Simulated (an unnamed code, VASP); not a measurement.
## Ga8Sb7As (random alloy of the zinc-blende GaAs-GaSb line, x = 0.875): VASP beside the unnamed code

Wanted: the spread between two codes on one cell, functional and k mesh. Of the first pair: The structure shown is the start of the unnamed-code relaxation below; VASP solves that cell, so the two are compared at the walk's first step.

Main program and level: unnamed code; plane waves, with VASP 6.6.1 beside it; PBE.

### Step 1. The starting structure

The cell holds 64 atoms: 32 Ga, 28 Sb and 4 As. Its edges and angles: a = 12.305 Å, b = 12.305 Å, c = 12.305 Å, α = 90.0°, β = 90.0°, γ = 90.0°. It derives from GaAs (zinc-blende GaAs-GaSb), repeated 2×2×2. Zinc-blende GaAs-GaSb: 64 atoms, 28 of 32 As sites given to Sb at random, cell and internal coordinates interpolated linearly between the end members (Vegard's rule); (so at first; earlier steps may have moved the atoms), displaced by a Gaussian of 0.02 A. Lattice constants are starting values near those of PBE.

### Step 2. The unnamed code: relaxation, PBE

The unnamed code runs on its default PAW (the set named soft_2) files.

The two programs are compared at the cell with which this relaxation starts, whose forces are those of its first step.

Contents of input.yaml:

```yaml
crystal:
  lattice:
    - [12.305, 0.0, 0.0]
    - [0.0, 12.305, 0.0]
    - [0.0, 0.0, 12.305]
  atoms:
    - { symbol: Ga, position: [0.00264, 0.99901, 0.99914] }
    - { symbol: Sb, position: [0.12326, 0.12641, 0.12126] }
    - { symbol: Ga, position: [0.00284, 0.24876, 0.25052] }
    - { symbol: As, position: [0.12459, 0.37738, 0.37165] }
    - { symbol: Ga, position: [0.24948, 0.99938, 0.25184] }
    - { symbol: As, position: [0.37321, 0.12472, 0.37357] }
    - { symbol: Ga, position: [0.25007, 0.25095, 0.99821] }
    - { symbol: Sb, position: [0.37686, 0.37647, 0.12582] }
    - { symbol: Ga, position: [0.00146, 0.99889, 0.4998] }
    - { symbol: Sb, position: [0.12348, 0.12456, 0.62586] }
    - { symbol: Ga, position: [0.99888, 0.24936, 0.74888] }
    - { symbol: Sb, position: [0.12363, 0.37391, 0.87498] }
    - { symbol: Ga, position: [0.24818, 0.00038, 0.7527] }
    - { symbol: Sb, position: [0.37621, 0.12469, 0.87356] }
    - { symbol: Ga, position: [0.24879, 0.25275, 0.50008] }
    - { symbol: Sb, position: [0.37396, 0.37531, 0.62841] }
    - { symbol: Ga, position: [0.0002, 0.501, 0.00049] }
    - { symbol: Sb, position: [0.12443, 0.62314, 0.12443] }
    - { symbol: Ga, position: [0.99966, 0.75095, 0.25136] }
    - { symbol: Sb, position: [0.12651, 0.87546, 0.37644] }
    - { symbol: Ga, position: [0.24877, 0.50204, 0.25083] }
    - { symbol: Sb, position: [0.37452, 0.62579, 0.37488] }
    - { symbol: Ga, position: [0.25184, 0.75247, 0.00355] }
    - { symbol: Sb, position: [0.37273, 0.87265, 0.12418] }
    - { symbol: Ga, position: [0.00026, 0.50142, 0.50051] }
    - { symbol: Sb, position: [0.12171, 0.6245, 0.62635] }
    - { symbol: Ga, position: [0.00037, 0.75124, 0.74964] }
    - { symbol: Sb, position: [0.12467, 0.8753, 0.87567] }
    - { symbol: Ga, position: [0.25032, 0.50019, 0.74891] }
    - { symbol: Sb, position: [0.37561, 0.6252, 0.87684] }
    - { symbol: Ga, position: [0.25195, 0.7503, 0.49939] }
    - { symbol: Sb, position: [0.37396, 0.87569, 0.62513] }
    - { symbol: Ga, position: [0.49944, 7.0e-05, 0.99899] }
    - { symbol: As, position: [0.62613, 0.12427, 0.12699] }
    - { symbol: Ga, position: [0.50066, 0.25096, 0.24822] }
    - { symbol: Sb, position: [0.62528, 0.3762, 0.37345] }
    - { symbol: Ga, position: [0.74957, 5.0e-05, 0.24777] }
    - { symbol: Sb, position: [0.87551, 0.12638, 0.3736] }
    - { symbol: Ga, position: [0.75057, 0.24787, 0.99994] }
    - { symbol: Sb, position: [0.87237, 0.37682, 0.12566] }
    - { symbol: Ga, position: [0.49996, 0.99874, 0.50207] }
    - { symbol: As, position: [0.6282, 0.12198, 0.62701] }
    - { symbol: Ga, position: [0.50265, 0.25055, 0.74805] }
    - { symbol: Sb, position: [0.6264, 0.37471, 0.87402] }
    - { symbol: Ga, position: [0.748, 0.00089, 0.75129] }
    - { symbol: Sb, position: [0.87399, 0.12585, 0.87314] }
    - { symbol: Ga, position: [0.7513, 0.25008, 0.4997] }
    - { symbol: Sb, position: [0.87483, 0.37641, 0.62622] }
    - { symbol: Ga, position: [0.50086, 0.50022, 0.00013] }
    - { symbol: Sb, position: [0.62601, 0.62538, 0.12611] }
    - { symbol: Ga, position: [0.4995, 0.74604, 0.25169] }
    - { symbol: Sb, position: [0.62855, 0.87572, 0.37484] }
    - { symbol: Ga, position: [0.74978, 0.49981, 0.25003] }
    - { symbol: Sb, position: [0.87318, 0.62416, 0.37338] }
    - { symbol: Ga, position: [0.7504, 0.74952, 0.0008] }
    - { symbol: Sb, position: [0.87472, 0.8766, 0.12535] }
    - { symbol: Ga, position: [0.50356, 0.49692, 0.49895] }
    - { symbol: Sb, position: [0.62647, 0.62911, 0.6246] }
    - { symbol: Ga, position: [0.50007, 0.74963, 0.75216] }
    - { symbol: Sb, position: [0.62453, 0.87611, 0.87448] }
    - { symbol: Ga, position: [0.74793, 0.50051, 0.75082] }
    - { symbol: Sb, position: [0.8771, 0.62482, 0.874] }
    - { symbol: Ga, position: [0.75091, 0.75039, 0.50046] }
    - { symbol: Sb, position: [0.87488, 0.87689, 0.6256] }
kpoints:
  mp_grid: { grid: [2, 2, 2] }
hamiltonian:
  xc: pbe
scf:
  occupations: { method: fermi_dirac, width: 0.1 }
output:
  forces: true
relax:
  f_tol: 0.04
  max_steps: 150
  cell: {}
```

On the command line:

```console
> dft run input.yaml --threads 6 --pin off --max-ram 102400MiB --backend cuda --events-out ev --progress --plain --runs-dir out
```

Numbers of over 12 decimals in the logs are rounded to 6 here.

The log of the run:

```text
Engine: dft, x86_64-unknown-linux-gnu
Pseudopotentials: kind: paw
Pseudopotential: Ga, paw, valence charge 13, recommended cutoff 420 eV (normal), Ga.paw
Pseudopotential: Sb, paw, valence charge 15, recommended cutoff 420 eV (normal), Sb.paw
Pseudopotential: As, paw, valence charge 15, recommended cutoff 420 eV (normal), As.paw
Functional definition: PBE
  parameter kappa = 0.804
  parameter beta = 0.066725
  exchange = pbe_x(kappa = kappa, mu = beta*pi^2/3)
  correlation = pbe_c(beta = beta)
concurrent solve slots: 4 of 6 are kept, ahead of what memory takes: no pass of the eigensolver takes more rounds on 4
device memory: the entry about to start is reckoned to put 23.7 GiB on a device that reports 78.6 GiB free
GPU FFT provider: cuFFT
GPU libraries: cuBLAS 13.8.2, cuFFT 12.4.0, cuSOLVER 12.3.4
Crystal: 64 atoms, lattice volume = 1863.137 Å³
Basis set: ecut = 420 eV, 36377 PW (Γ), exchange–correlation on 180×180×180 points (8 copies of the dense FFT grid, shifted against one another)
Bands: 538, of which v1, the nominal top of the filled ones, is band 448 counted from 1 (447 counted from 0)
Symmetry: 1 space group operations
Space group: P1 (ITA 1), of the structure as read, at distance tolerance 1.2e-4 Å
k-points: 8
Non-local potential: Ga, projectors of the file, l = 0: 2, l = 1: 2, l = 2: 3, l = 3: 1
Non-local potential: Sb, projectors of the file, l = 0: 2, l = 1: 2, l = 2: 2, l = 3: 2
Non-local potential: As, projectors of the file, l = 0: 2, l = 1: 2, l = 2: 3, l = 3: 1
PAW form: soft (Blöchl's): semilocal exchange-correlation on the pseudo side does not see the compensation charge
PAW one-centre angular grid: Ga, 590 points (default); XC on 64 Gauss nodes
PAW one-centre angular grid: Sb, 590 points (default); XC on 64 Gauss nodes
PAW one-centre angular grid: As, 590 points (default); XC on 64 Gauss nodes
Initial density: superposition of atomic densities (neutral atoms: chi_scale 0, normalization atom), corrected by the library's trained network
Initial wavefunctions: pseudopotential atomic-orbital guess
GPU buffer pool allocated for 729000 grid points (all kernels)
GPU transforms: local potential and band sums: pruned to the plane-wave sphere, on 90×90×90
Functional: x = pbe(κ = 0.804, μ = 0.219515), c = pbe(β = 0.066725)
SCF iter   1: F=—  HF=-322057.109609 eV  |F-HF|=—  |Δ(HF+E_count)|=         —  Δρ=1.38e-3  dr2=7.38e-2  ethr=1.77e-3  ⟨swp⟩=6.0  Hψ=15940  notcnv=0  defer=10
preconditioner: auto → LDOS  [metal: Δε(μ)=0.222 eV  Ē_g=13.614 eV  σ=0.100 eV  W_gap=0.48  n_scr=460 (ndim 8)  ℏωp=20.6 eV  f_vac=0.104  D(μ)=3.28/eV (n_scr^D=6)  β→1.0]
SCF iter   2: F=—  HF=-322057.090532 eV  |F-HF|=—  |Δ(HF+E_count)|=   1.91e-2  Δρ=1.41e-3  dr2=1.15e-1  ethr=8.24e-6  ⟨swp⟩=2.0  Hψ=7263  notcnv=0  defer=103
SCF iter   3: F=—  HF=-322057.070475 eV  |F-HF|=—  |Δ(HF+E_count)|=   2.01e-2  Δρ=4.78e-4  dr2=3.32e-2  ethr=8.24e-6  ⟨swp⟩=2.1  Hψ=6765  notcnv=0  defer=103
SCF iter   4: F=—  HF=-322057.067848 eV  |F-HF|=—  |Δ(HF+E_count)|=   2.63e-3  Δρ=1.77e-4  dr2=1.02e-3  ethr=3.71e-6  ⟨swp⟩=2.0  Hψ=4579  notcnv=0  defer=103
SCF iter   5: F=—  HF=-322057.060203 eV  |F-HF|=—  |Δ(HF+E_count)|=   7.65e-3  Δρ=4.98e-5  dr2=7.47e-5  ethr=1.14e-7  ⟨swp⟩=2.0  Hψ=6334  notcnv=0  defer=103
SCF iter   6: F=—  HF=-322057.067037 eV  |F-HF|=—  |Δ(HF+E_count)|=   6.83e-3  Δρ=1.84e-5  dr2=3.09e-5  ethr=8.34e-9  ⟨swp⟩=2.1  Hψ=7737  notcnv=0  defer=55
SCF iter   7: F=—  HF=-322057.067031 eV  |F-HF|=—  |Δ(HF+E_count)|=   6.58e-6  Δρ=5.42e-6  dr2=1.53e-6  ethr=3.45e-9  ⟨swp⟩=2.0  Hψ=7458  notcnv=0  defer=55
SCF iter   8: F=-322057.067030 eV  HF=-322057.067030 eV  |F-HF|=5.32e-8  |Δ(HF+E_count)|=   3.77e-7  Δρ=1.70e-6  dr2=7.33e-8  ethr=1.12e-11  ⟨swp⟩=3.0  Hψ=16097  notcnv=0
SCF 1 converged in 8 iterations: F = -322057.067030 eV  dr2 = 7.33e-8
  greatest PAW one-centre occupation: 0.999 electrons in one spin orbital (limit 2), on the As atom at site 5 (counted from 0), in its partial waves of l = 2
relax step   1: F+E_penalty+E_count = -322057.06703019 eV  Δ(F+E_penalty+E_count) = +0.000e0 eV  max|allowed force component| = 1.067e0 eV/Å  Δτ_max = 0.0000 Å  P = +0.401 GPa  Ω = 1863.137 Å³  (8 SCF iters, dr2 threshold 1.00e-7 eV, accepted)
concurrent solve slots: 4 of 6 are kept, ahead of what memory takes: no pass of the eigensolver takes more rounds on 4
device memory: the entry about to start is reckoned to put 21.4 GiB (of the 23.7 GiB reckoned in all, the device holds 2.3 GiB already) on a device that reports 76.2 GiB free
GPU FFT provider: cuFFT
GPU libraries: cuBLAS 13.8.2, cuFFT 12.4.0, cuSOLVER 12.3.4
Crystal: 64 atoms, lattice volume = 1879.020 Å³
Basis set: ecut = 420 eV, 36725 PW (Γ), exchange–correlation on 180×180×180 points (8 copies of the dense FFT grid, shifted against one another)
Initial density: handed on by an earlier stage of this run
[...]
--- Relaxed structure (3 steps of the walk, 3 accepted, 1 SCFs on fresh bases) ---
  F+E_penalty+E_count = -322058.21201316 eV   max|allowed force component| = 1.736e-2 eV/Å   (the final SCF, on the basis selected at the relaxed cell)
  cell:  # Å, volume = 1869.8803 Å³
    - [12.318143, 0.00194241, -0.000823208]
    - [0.00194241, 12.322266, 0.00126719]
    - [-0.000823208, 0.00126719, 12.319072]
  atoms:
    - { symbol: Ga, position: [-0.000116783, 1.001156, 1.000758] }
    - { symbol: Sb, position: [0.127362, 0.127155, 0.128705] }
    - { symbol: Ga, position: [0.00598907, 0.256478, 0.257325] }
    - { symbol: As, position: [0.127372, 0.372536, 0.374998] }
    - { symbol: Ga, position: [0.257939, 1.007393, 0.257641] }
    - { symbol: As, position: [0.377365, 0.127543, 0.375070] }
    - { symbol: Ga, position: [0.251617, 0.250222, 0.999366] }
    - { symbol: Sb, position: [0.375101, 0.371415, 0.128873] }
    - { symbol: Ga, position: [-0.000760316, 1.000332, 0.498964] }
    - { symbol: Sb, position: [0.126802, 0.127178, 0.621150] }
    - { symbol: Ga, position: [0.999246, 0.249861, 0.749797] }
    - { symbol: Sb, position: [0.125032, 0.374500, 0.874868] }
    - { symbol: Ga, position: [0.250780, 0.0013179, 0.750149] }
    - { symbol: Sb, position: [0.379157, 0.125327, 0.874922] }
    - { symbol: Ga, position: [0.251734, 0.250276, 0.486965] }
    - { symbol: Sb, position: [0.375449, 0.371289, 0.621328] }
    - { symbol: Ga, position: [-0.000828178, 0.498982, 0.000485681] }
    - { symbol: Sb, position: [0.124978, 0.623293, 0.127209] }
    - { symbol: Ga, position: [0.999990, 0.751962, 0.250136] }
    - { symbol: Sb, position: [0.127320, 0.877459, 0.374880] }
    - { symbol: Ga, position: [0.244399, 0.492624, 0.256316] }
    - { symbol: Sb, position: [0.373484, 0.622961, 0.375120] }
    - { symbol: Ga, position: [0.251331, 0.751239, 0.0025107] }
    - { symbol: Sb, position: [0.377227, 0.879390, 0.127688] }
    - { symbol: Ga, position: [0.00695256, 0.491695, 0.493665] }
    - { symbol: Sb, position: [0.125529, 0.623090, 0.622725] }
    - { symbol: Ga, position: [-0.000583296, 0.749924, 0.748815] }
    - { symbol: Sb, position: [0.125236, 0.875265, 0.875192] }
    - { symbol: Ga, position: [0.251119, 0.498214, 0.748841] }
    - { symbol: Sb, position: [0.375070, 0.625026, 0.875156] }
    - { symbol: Ga, position: [0.251337, 0.751263, 0.500150] }
    - { symbol: Sb, position: [0.376856, 0.879478, 0.623263] }
    - { symbol: Ga, position: [0.506377, 0.0065025, 1.006745] }
    - { symbol: As, position: [0.622727, 0.125525, 0.127369] }
    - { symbol: Ga, position: [0.499601, 0.238357, 0.250442] }
    - { symbol: Sb, position: [0.623456, 0.369437, 0.375156] }
    - { symbol: Ga, position: [0.743963, 0.0078319, 0.244041] }
    - { symbol: Sb, position: [0.873285, 0.127145, 0.374846] }
    - { symbol: Ga, position: [0.743445, 0.243757, 1.008293] }
    - { symbol: Sb, position: [0.875055, 0.372658, 0.127324] }
    - { symbol: Ga, position: [0.499072, 1.013198, 0.499571] }
    - { symbol: As, position: [0.622965, 0.125604, 0.622296] }
    - { symbol: Ga, position: [0.505684, 0.243780, 0.742352] }
    - { symbol: Sb, position: [0.624999, 0.370865, 0.874959] }
    - { symbol: Ga, position: [0.742056, 0.00674848, 0.742643] }
    - { symbol: Sb, position: [0.870772, 0.125171, 0.875051] }
    - { symbol: Ga, position: [0.744022, 0.243794, 0.505977] }
    - { symbol: Sb, position: [0.874749, 0.373099, 0.622820] }
    - { symbol: Ga, position: [0.499274, 0.497971, 0.000793618] }
    - { symbol: Sb, position: [0.625350, 0.625093, 0.124966] }
    - { symbol: Ga, position: [0.499390, 0.750202, 0.251133] }
    - { symbol: Sb, position: [0.623221, 0.880887, 0.374801] }
    - { symbol: Ga, position: [0.749485, 0.498139, 0.251229] }
    - { symbol: Sb, position: [0.877027, 0.623154, 0.375208] }
    - { symbol: Ga, position: [0.750436, 0.751807, -0.00111275] }
    - { symbol: Sb, position: [0.873008, 0.877851, 0.125573] }
    - { symbol: Ga, position: [0.500273, 0.498798, 0.499323] }
    - { symbol: Sb, position: [0.624995, 0.625408, 0.624810] }
    - { symbol: Ga, position: [0.499893, 0.752458, 0.750313] }
    - { symbol: Sb, position: [0.624800, 0.879454, 0.875095] }
    - { symbol: Ga, position: [0.750815, 0.499078, 0.750190] }
    - { symbol: Sb, position: [0.875134, 0.624966, 0.875028] }
    - { symbol: Ga, position: [0.750385, 0.751643, 0.499061] }
    - { symbol: Sb, position: [0.873160, 0.877702, 0.625073] }
```

The job ended after 14 s (1 × NVIDIA H100 80GB HBM3 with 6 threads of AMD EPYC 7R13 (Zen 3), shared host; peak memory 1.7 GiB).

Reading the cycles: dr2 is the Hartree energy of the density residual (eV), the measure of convergence; HF is the Harris–Foulkes estimate of the energy, which meets the free energy F at convergence.

[end of part 1 of 2]

[Lines on the potential files, build, host, timing and source positions are cut from VASP's logs without a mark.]

[Logs are printed without paths, hosts, clocks, repeated set-up lines and the standing remarks that a program may print on its own settings, such as how far it seeks lower states.]

[Hosts, paths, dates, database ids (printed as entryN), source tags and the programs' standing remarks are cut or masked in the printed files.]

[VASP runs that did not converge can be left out without a line of their own.]
